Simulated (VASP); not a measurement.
# Si (a cell with a defect) in VASP: a series of runs

Si (a cell with a defect) is run at these levels: PBE+D3(BJ); tasks: single point.

Program: VASP 6.6.1. These are calculated values, not measurements. Logs are shortened: lines on timing, memory, paths and dates and some standing lists are left out, and cuts for length are marked.

### Step 1. The cell of the first run

The cell holds a defect, 63 atoms: a = 10.860 Å, b = 10.860 Å, c = 10.860 Å, α = 90.00°, β = 90.00°, γ = 90.00°.

### Step 2. Single point, PBE+D3(BJ)

Contents of INCAR:

```
ALGO = Normal ; EDIFF = 1E-6
ENCUT = 520 ; GGA = PE
ISIF = 2 ; ISMEAR = -1
IVDW = 12 ; LASPH = True
LCHARG = False ; LREAL = Auto
LWAVE = False ; NBANDS = 163
NELECT = 250.0 ; NELM = 80
PREC = Accurate ; SIGMA = 0.02
```

Contents of KPOINTS:

```
k-points
0
Gamma
  1 1 1
```

Contents of POSCAR:

```
Si
1.0
   10.8600000000      0.0000000000      0.0000000000
    0.0000000000     10.8600000000      0.0000000000
    0.0000000000      0.0000000000     10.8600000000
Si
63
Direct
    0.5003638122      0.0005633517      0.0006200737
    0.6269363720      0.1246790055      0.1246006446
    0.7559044199      0.2442068140     -0.0005539595
    0.8754384899      0.3731328729      0.1246280847
    0.7557643646     -0.0003081031      0.2444064457
    0.8755100368      0.1246321363      0.3733403315
    0.0297175875     -0.0296368324     -0.0295742173
    0.1267733886      0.1153585635      0.1153750460
    0.2498172192      0.2509151934      0.0005649171
    0.3752267956      0.3751047882      0.1261698895
    0.4992228361      0.5010370166      0.0015430939
    0.6251434622      0.6250158379      0.1261666667
    0.7492823204      0.7503875691      0.0004947514
    0.8847168508      0.8734422652      0.1153933702
    0.2497681400      0.0003825967      0.2507643646
    0.3750782689      0.1261976059      0.3748031308
    0.5015674033      0.2498732044      0.2497714549
    0.6246131676      0.3755527624      0.3753732965
    0.7502953959      0.4985976980      0.2497591160
    0.8739360037      0.6251387661      0.3747530387
    0.4988344383      0.0015504604      0.5009214549
    0.6249184162      0.1262504604      0.6246984346
    0.7502163904      0.2499326888      0.4984655617
    0.8738757827      0.3752819521      0.6246609576
    0.7490900552      0.0005558011      0.7500833333
    0.8848248619      0.1152873849      0.8730174954
   -0.0004609576      0.4997072744      0.0006309392
    0.1230364641      0.6259448435      0.1254711786
    0.2448934622      0.7552174954      0.0017399632
    0.3741843462      0.8770442910      0.1254996317
    0.0004997238      0.2443137201      0.2443754144
    0.1240851750      0.3737335175      0.3733479742
    0.2519491713      0.5005922652      0.2505436464
    0.3740093923      0.6261744015      0.3768921731
    0.4996315838      0.7482309392      0.2505707182
    0.6264397790      0.8760789134      0.3734183241
   -0.0004372928      0.0005486188      0.4999016575
    0.1229764273      0.1258771639      0.6257399632
    0.2518664825      0.2507642726      0.5001478821
    0.3740033149      0.3768344383      0.6259636280
    0.4996029466      0.5005548803      0.5004696133
    0.6232691529      0.6261860958      0.6259724678
    0.7493993554      0.7482865562      0.5001852670
    0.8743267035      0.8770913444      0.6257953039
    0.2450274401      0.0024645488      0.7551395948
    0.3743822284      0.1257963168      0.8772404236
    0.4997248619      0.2507217311      0.7481514733
    0.6267179558      0.3735215470      0.8759145488
    0.7494688766      0.5005293738      0.7481250460
    0.8744370166      0.6257978821      0.8772247698
   -0.0002474217      0.7504418969      0.2507187845
    0.1245555249      0.8755930939      0.3756314917
   -0.0014341621      0.5013423573      0.5008341621
    0.1248842541      0.6295686004      0.6296112339
    0.2486402394      0.7515062615      0.5014689687
    0.3705034070      0.8752970534      0.6296452118
   -0.0004816759      0.2510736648      0.7500776243
    0.1244826888      0.3755014733      0.8755662983
    0.2486255064      0.5012653775      0.7514411602
    0.3707057090      0.6294049724      0.8750762431
    0.4988013812      0.7515282689      0.7514427256
    0.6245867403      0.8756495396      0.8755444751
   -0.0021367403      0.7551454880      0.7552025783
```

Potentials or basis: VASP PAW PBE potentials, release 64 (Si).

Started as:

```console
cat potpaw_PBE.64/Si/POTCAR > POTCAR
mpirun -np 1 vasp_gam > vasp.out
```

OUTCAR:

```text
EDIFF = 1E-6
   ENCUT = 520
   GGA = PE
   ISIF = 2
   ISMEAR = -1
   IVDW = 12
   LASPH = True
   LREAL = Auto
   NELECT = 250.0
   NELM = 80
   PREC = Accurate
 IVDW          = 12

 ion  position               nearest neighbor table
   1  0.500  0.001  0.001-  62 2.35  30 2.35  46 2.35   2 2.35
   2  0.627  0.125  0.125-   5 2.34   3 2.34   1 2.35  17 2.36
   3  0.756  0.244  0.999-   4 2.34   2 2.34  48 2.40  26 2.41
   4  0.875  0.373  0.125-  31 2.34   3 2.34  27 2.35  19 2.36
   5  0.756  1.000  0.244-   2 2.34   6 2.34  36 2.40  14 2.41
   6  0.876  0.125  0.373-   5 2.34  31 2.34  37 2.35  23 2.36
   7  0.030  0.970  0.970-  14 2.46   8 2.46  26 2.46
   8  0.127  0.115  0.115-  15 2.35   9 2.35  31 2.41   7 2.46
   9  0.250  0.251  0.001-  46 2.34   8 2.35  58 2.35  10 2.35
  10  0.375  0.375  0.126-  33 2.34  11 2.35  17 2.35   9 2.35
  11  0.499  0.501  0.002-  12 2.35  10 2.35  48 2.39  60 2.40
  12  0.625  0.625  0.126-  35 2.34  11 2.35  19 2.35  13 2.35
  13  0.749  0.750  0.000-  50 2.34  14 2.35  62 2.35  12 2.35
[... 33 lines left out ...]
  47  0.500  0.251  0.748-  22 2.34  40 2.35  48 2.37  46 2.38
  48  0.627  0.374  0.876-  49 2.37  47 2.37  11 2.39   3 2.40
  49  0.749  0.501  0.748-  24 2.34  42 2.35  48 2.37  50 2.38
  50  0.874  0.626  0.877-  13 2.34  27 2.35  63 2.35  49 2.38
  51  1.000  0.750  0.251-  28 2.34  14 2.35  52 2.35  20 2.35
[... 9 lines left out ...]
  61  0.499  0.752  0.751-  60 2.34  56 2.34  62 2.35  42 2.35
  62  0.625  0.876  0.876-  61 2.35   1 2.35  25 2.35  13 2.35
  63  0.998  0.755  0.755-  50 2.35  44 2.35  54 2.37

  LATTYP: Found a simple cubic cell.
 ALAT       =    10.8600000000

  Lattice vectors:

 A1 = (  10.8600000000,   0.0000000000,   0.0000000000)
 A2 = (   0.0000000000,  10.8600000000,   0.0000000000)
 A3 = (   0.0000000000,   0.0000000000,  10.8600000000)

Analysis of symmetry for initial positions (statically):
=====================================================================
 Subroutine PRICEL returns:
 Original cell was already a primitive cell.

 Routine SETGRP: Setting up the symmetry group for a
 simple cubic supercell.

 Subroutine GETGRP returns: Found  1 space group operations
 (whereof  1 operations were pure point group operations)
 out of a pool of 48 trial point group operations.

The static configuration has the point symmetry C_1 .

Analysis of symmetry for dynamics (positions and initial velocities):
=====================================================================
 Subroutine PRICEL returns:
 Original cell was already a primitive cell.

 Routine SETGRP: Setting up the symmetry group for a
 simple cubic supercell.

 Subroutine GETGRP returns: Found  1 space group operations
 (whereof  1 operations were pure point group operations)
 out of a pool of 48 trial point group operations.

The dynamic configuration has the point symmetry C_1 .

 Subroutine INISYM returns: Found  1 space group operations
 (whereof  1 operations are pure point group operations),
 and found     1 'primitive' translations

----------------------------------------------------------------------------------------

                                     Primitive cell

  volume of cell :    1280.8241

  direct lattice vectors                    reciprocal lattice vectors
    10.860000000  0.000000000  0.000000000     0.092081031  0.000000000  0.000000000
     0.000000000 10.860000000  0.000000000     0.000000000  0.092081031  0.000000000
     0.000000000  0.000000000 10.860000000     0.000000000  0.000000000  0.092081031

  length of vectors
    10.860000000 10.860000000 10.860000000     0.092081031  0.092081031  0.092081031

  position of ions in fractional coordinates (direct lattice)
     0.500363812  0.000563352  0.000620074
     0.626936372  0.124679005  0.124600645
     0.755904420  0.244206814  0.999446040
     0.875438490  0.373132873  0.124628085
     0.755764365  0.999691897  0.244406446
     0.875510037  0.124632136  0.373340332
[... 55 lines left out ...]
     0.624586740  0.875649540  0.875544475
[... 49 lines left out ...]
   PSTRESS=    0.0 pullay stress
   NELECT =     250.0000    total number of electrons
   NUPDOWN=      -1.0000    fix difference up-down
   EMIN   =  10.00;   EMAX   =-10.00  energy-range for DOS
   EFERMI =   0.00;   METHOD = LEGACY
   ISMEAR =    -1;   SIGMA  =   0.02  broadening in eV -4-tet -1-fermi 0-gaus
   EFERMI_NEDOS =   21; number of points for ismear=-14 and -15
   IALGO  =     38    algorithm
   IMIX   =      4    mixing-type and parameters
     AMIX     =   0.40;   BMIX     =  1.00
     AMIX_MAG =   1.60;   BMIX_MAG =  1.00
  volume/ion in A,a.u.               =      20.33       137.20
  Fermi-wavevector in a.u.,A,eV,Ry     =   0.949639  1.794557 12.269916  0.901813
  Thomas-Fermi vector in A             =   2.077940
   LORBIT       =      0    0 simple, 1 ext, 2 COOP (PROOUT), +10 PAW based schemes
   GGA     = PE    functional components
   LHFCALC =     F    Hartree Fock is set to
   AEXX    =    0.0000 exact exchange contribution
   IVDW    =    12    specifies the selected vdW correction
   LEPSILON=     F    determine dielectric tensor
   LRPA    =     F    only Hartree local field effects (RPA)
 non-spin polarized calculation
  energy-cutoff  :      520.00
  volume of cell :     1280.82
 maximum number of plane-waves:     17229
 NGX is ok and might be reduce to    84
   NGX = 41   NGY = 41   NGZ = 41

 number of electron     249.9999984 magnetization

 Free energy of the ion-electron system (eV)
  ---------------------------------------------------
  ext. energy  EPLUGINS =         0.00000000
  ---------------------------------------------------
  free energy    TOTEN  =      -344.27752528 eV

  energy without entropy =     -344.27752528  energy(sigma->0) =     -344.27752528

 E-fermi :   5.8182     XC(G=0):  -9.3099

 val. band max:        5.4225448456   @ k =   0.0000   0.0000   0.0000
 cond. band min:       6.2271618561   @ k =   0.0000   0.0000   0.0000
 fundamental gap:      0.8046170104
 Fermi energy:         5.8182101603

 k-point     1 :       0.0000    0.0000    0.0000
  band No.  band energies     occupation
      1      -6.1727      2.00000
      2      -5.1356      2.00000
      3      -5.1350      2.00000
      4      -5.1055      2.00000
      5      -5.1054      2.00000
      6      -5.0926      2.00000
[... 129 lines left out ...]
    136       6.9090      0.00000
    137       6.9518      0.00000
 [bands above 137 left out]

------------------------ aborting loop because EDIFF is reached ----------------------------------------

 Edisp (eV)  -19.96718

 E6    (eV) :   -11.6902

 E8    (eV) :    -8.2770

  FORCE on cell =-STRESS in cart. coord.  units (eV):
  Direction    XX          YY          ZZ          XY          YZ          ZX
  --------------------------------------------------------------------------------------
  -------------------------------------------------------------------------------------
  Total     -25.88981   -25.89436   -25.88352     1.66427    -1.63124     1.63231
  in kB     -32.38545   -32.39115   -32.37758     2.08183    -2.04051     2.04185
  external pressure =      -32.38 kB  Pullay stress =        0.00 kB

 VOLUME and BASIS-vectors are now :
 -----------------------------------------------------------------------------
  energy-cutoff  :      520.00
  volume of cell :     1280.82
      direct lattice vectors                 reciprocal lattice vectors
    10.860000000  0.000000000  0.000000000     0.092081031  0.000000000  0.000000000
     0.000000000 10.860000000  0.000000000     0.000000000  0.092081031  0.000000000
     0.000000000  0.000000000 10.860000000     0.000000000  0.000000000  0.092081031

 POSITION                                       TOTAL-FORCE (eV/Angst)
 -----------------------------------------------------------------------------------
      5.43395      0.00612      0.00673         0.003298     -0.002105     -0.005926
      6.80853      1.35401      1.35316         0.009599     -0.004286     -0.005158
      8.20912      2.65209     10.85398        -0.005452      0.005878     -0.006440
      9.50726      4.05222      1.35346         0.006037     -0.008477     -0.005179
      8.20760     10.85665      2.65425        -0.004026     -0.005566      0.001223
      9.50804      1.35351      4.05448         0.003780     -0.003107     -0.012203
[... 55 lines left out ...]
      6.78301      9.50955      9.50841         0.008909     -0.002353     -0.000097
     10.83680      8.20088      8.20150         0.010079     -0.056105     -0.056692
 -----------------------------------------------------------------------------------
    total drift:                               -0.021936      0.021135      0.016684

  FREE ENERGIE OF THE ION-ELECTRON SYSTEM (eV)
  ---------------------------------------------------
  free  energy   TOTEN  =      -364.2447091571 eV

  energy  without entropy=     -364.2447091523  energy(sigma->0) =     -364.24470915
```

Wall time 4.1 min (1 thread of AMD EPYC 9R45 (Zen 5), shared host); peak memory 0.95 GiB.

What came out:

| Property | Result |
| --- | --- |
| Free energy | -364.2447 eV |
| Largest force | 0.578 eV/Å |
| Dispersion energy per atom | -0.317 eV |

Forces on the atoms (eV/Å):
```
Si   0.003 -0.002 -0.006
Si   0.010 -0.004 -0.005
Si  -0.005  0.006 -0.006
Si   0.006 -0.008 -0.005
Si  -0.004 -0.006  0.001
Si   0.004 -0.003 -0.012
Si  -0.337  0.341  0.323
Si  -0.009 -0.009 -0.011
Si  -0.009 -0.008  0.005
Si   0.006 -0.006 -0.008
Si   0.006 -0.010  0.004
Si   0.006 -0.007 -0.008
Si   0.006  0.007  0.008
Si   0.011  0.009 -0.012
Si  -0.006  0.011 -0.005
Si   0.008 -0.007 -0.005
Si   0.001 -0.002 -0.004
Si   0.005 -0.005 -0.003
Si   0.001 -0.003 -0.003
Si   0.008 -0.009 -0.004
Si   0.015  0.011 -0.008
Si   0.012 -0.009  0.000
Si   0.003 -0.003  0.001
Si   0.010 -0.011  0.000
Si   0.011  0.008  0.010
Si   0.007 -0.005  0.011
Si   0.004 -0.002 -0.006
Si  -0.010  0.008 -0.006
Si   0.057 -0.057 -0.005
Si  -0.007  0.012 -0.007
Si   0.005  0.004  0.003
Si   0.004 -0.007 -0.003
Si   0.009 -0.004 -0.006
Si   0.006 -0.005 -0.007
Si   0.002 -0.008 -0.007
Si   0.007 -0.004 -0.003
Si   0.003 -0.001 -0.007
Si  -0.008 -0.011  0.008
Si   0.008 -0.007  0.003
Si   0.004 -0.003 -0.003
Si   0.002 -0.001 -0.001
Si   0.004 -0.005 -0.004
Si   0.007 -0.009  0.001
Si   0.011  0.010  0.007
Si   0.056 -0.012 -0.057
Si  -0.009 -0.008  0.006
Si   0.000 -0.007 -0.009
Si   0.003 -0.005 -0.004
Si   0.006 -0.002 -0.009
Si   0.007  0.009  0.008
Si  -0.012  0.005 -0.004
Si   0.001 -0.001 -0.011
Si  -0.009 -0.017 -0.006
Si   0.014 -0.026 -0.027
Si  -0.002  0.002 -0.013
Si   0.028 -0.014 -0.028
Si  -0.008 -0.013  0.010
Si   0.003 -0.008 -0.001
Si  -0.001 -0.011 -0.001
Si   0.022 -0.022 -0.013
Si   0.010  0.001  0.000
Si   0.009 -0.002  0.000
Si   0.010 -0.056 -0.057
```

Caveat: the k points lie up to 0.58 Å⁻¹ apart; the cell carries a net charge on a neutralising background, which shifts energy and pressure; the cell is charged against a uniform background, so pressure and absolute levels hang on convention.

### Step 3. Single point, PBE+D3(BJ)

Contents of INCAR:

```
SYSTEM = Si
PREC = Accurate ; ENCUT = 520
EDIFF = 1E-6 ; ISMEAR = -1
SIGMA = 0.02 ; LREAL = Auto
LASPH = .TRUE. ; NELM = 60
ALGO = Normal ; ISIF = 2
LWAVE = .FALSE. ; LCHARG = .TRUE.
GGA = PE ; IVDW = 12
LELF = .TRUE. ; LVHAR = .TRUE.
NELECT = 250.0 ; NBANDS = 163
```

Contents of KPOINTS:

```
Automatic mesh
0
G
  1 1 1
  0 0 0
```

Contents of POSCAR:

```
Si
1.0
   10.8600000000      0.0000000000      0.0000000000
    0.0000000000     10.8600000000      0.0000000000
    0.0000000000      0.0000000000     10.8600000000
Si
63
Direct
    0.5003665746     -0.0003166667     -0.0003432781
    0.6261819521      0.1237699816      0.1237564457
    0.7544568140      0.2455558011     -0.0000323204
    0.8762661142      0.3737805709      0.1237691529
    0.7542609576      0.0001175875      0.2458709945
    0.8762665746      0.1237751381      0.3740702578
    0.0954342541     -0.0954117864     -0.0952663904
    0.1268127072      0.1199909761      0.1201219153
    0.2504733886      0.2493496317     -0.0017632597
    0.3754658379      0.3749380295      0.1269952118
    0.4984213628      0.5016914365     -0.0007993554
    0.6251911602      0.6246012891      0.1270186004
    0.7507154696      0.7496557090     -0.0017406998
    0.8800158379      0.8733970534      0.1201121547
    0.2503647330     -0.0019746777      0.2494252302
    0.3753964088      0.1270924494      0.3746721915
    0.5016699816      0.2492151013      0.2490742173
    0.6252859116      0.3747474217      0.3747213628
    0.7508575506      0.4983326888      0.2490843462
    0.8729448435      0.6246639963      0.3746524862
    0.4981533149     -0.0007250460      0.5016557090
    0.6250928177      0.1270255064      0.6245461326
    0.7508425414      0.2492337017      0.4984773481
    0.8730280847      0.3750193370      0.6245317680
    0.7505344383     -0.0020278085      0.7494408840
    0.8798936464      0.1201112339      0.8727544199
    0.0003475138      0.4996158379     -0.0003210866
    0.1251923573      0.6245057090      0.1248183241
    0.2402643646      0.7597672192      0.0017837937
    0.3755653775      0.8747791897      0.1248430939
   -0.0000310313      0.2456751381      0.2458004604
    0.1263607735      0.3744201657      0.3739801105
    0.2509744936      0.5004457643      0.2501236648
    0.3745981584      0.6254459484      0.3766664825
    0.4996633517      0.7490499079      0.2501741252
    0.6256206262      0.8736634438      0.3741013812
    0.0004189687     -0.0003700737      0.4998220074
    0.1254428177      0.1250916206      0.6242290976
    0.2510239411      0.2505268877      0.4999982505
    0.3746662063      0.3767191529      0.6253616022
    0.5002530387      0.4998168508      0.4997297422
    0.6233320442      0.6254040516      0.6253839779
    0.7495832413      0.7490275322      0.5000709024
    0.8750170350      0.8745926335      0.6242953039
    0.2401825967      0.0021177716      0.7599392265
    0.3757541436      0.1250707182      0.8747996317
    0.4998830571      0.2504218232      0.7490673112
    0.6259961326      0.3741633517      0.8737536832
    0.7497312155      0.5002953959      0.7490913444
    0.8750550645      0.6243738490      0.8748695212
    0.0019404236      0.7497379374      0.2493709945
    0.1254032228      0.8745980663      0.3756262431
    0.0007902394      0.5018822284      0.5015766114
    0.1243679558      0.6308598527      0.6310010129
    0.2494842541      0.7505581952      0.5021826888
    0.3690994475      0.8757187845      0.6310402394
    0.0020146409      0.2494862799      0.7494074586
    0.1253765193      0.3753517495      0.8747570902
    0.2494064457      0.5018980663      0.7506458564
    0.3692321363      0.6307723757      0.8755609576
    0.4980651934      0.7506232044      0.7506265193
    0.6246128913      0.8746223757      0.8747536832
   -0.0019638122      0.7598162983      0.7599200737
```

Potentials or basis: VASP PAW PBE potentials, release 64 (Si).

Started as:

```console
cat potpaw_PBE.64/Si/POTCAR > POTCAR
mpirun -np 1 vasp_gam > vasp.out
```

It took 4 min on 1 thread of AMD EPYC 9R45 (Zen 5), shared host; peak memory 0.95 GiB.

Results (log left out):

- Free energy: -364.2463 eV
- Largest force: 0.581 eV/Å
- Dispersion energy per atom: -0.317 eV

Forces on the atoms (eV/Å):
```
Si  -0.009 -0.001  0.001
Si  -0.010 -0.001 -0.002
Si  -0.028  0.028  0.014
Si   0.004  0.010 -0.003
Si  -0.022  0.012  0.021
Si   0.003 -0.002  0.008
Si   0.335 -0.328 -0.344
Si  -0.011  0.058  0.057
Si  -0.011 -0.006 -0.007
Si  -0.006 -0.001  0.012
Si  -0.003  0.002  0.003
Si   0.000  0.006  0.012
Si   0.006  0.010 -0.008
Si  -0.057  0.009  0.058
Si  -0.006 -0.006 -0.009
Si  -0.006  0.011  0.004
Si  -0.008  0.006  0.006
Si  -0.004  0.004  0.007
Si  -0.006  0.009  0.006
Si  -0.010  0.006  0.004
Si   0.000  0.005  0.004
Si   0.002  0.011  0.006
Si  -0.005  0.005  0.007
Si  -0.011 -0.003  0.006
Si   0.009 -0.004  0.009
Si  -0.057  0.058  0.016
Si   0.000  0.010  0.000
Si   0.010  0.009 -0.003
Si  -0.009  0.009 -0.007
Si  -0.008 -0.009 -0.005
Si  -0.014  0.024  0.023
Si   0.010  0.003  0.015
Si  -0.010  0.003  0.009
Si  -0.002  0.002  0.006
Si  -0.004  0.010  0.009
Si  -0.003 -0.008  0.013
Si  -0.001  0.000  0.006
Si   0.005 -0.011  0.012
Si  -0.011  0.000  0.010
Si  -0.003  0.002  0.002
Si   0.000  0.001  0.000
Si  -0.003  0.003  0.001
Si  -0.004  0.010  0.008
Si   0.010 -0.004  0.011
Si  -0.006 -0.008  0.004
Si  -0.012 -0.009 -0.010
Si  -0.010  0.003  0.009
Si  -0.012  0.009 -0.016
Si  -0.006  0.008  0.008
Si   0.008  0.011 -0.011
Si   0.006  0.006 -0.009
Si  -0.005  0.006 -0.001
Si  -0.005  0.000  0.005
Si  -0.004 -0.004 -0.006
Si  -0.007  0.006  0.004
Si   0.005  0.004 -0.007
Si   0.004 -0.008  0.010
Si  -0.007  0.002  0.005
Si  -0.004  0.008  0.002
Si   0.002 -0.001  0.004
Si  -0.008  0.004  0.003
Si  -0.001  0.008  0.004
Si   0.008  0.006  0.005
```

Levels at points of the mesh, in eV from the Fermi level:
```tsv
k point	band 123	band 124	band 125	band 126	band 127	band 128
(0.00, 0.00, 0.00)	-0.45	-0.45	-0.40	0.41	0.41	0.44
```

Caveat: the k points lie up to 0.58 Å⁻¹ apart; the cell carries a net charge on a neutralising background, which shifts energy and pressure; the cell is charged against a uniform background, so pressure and absolute levels hang on convention.
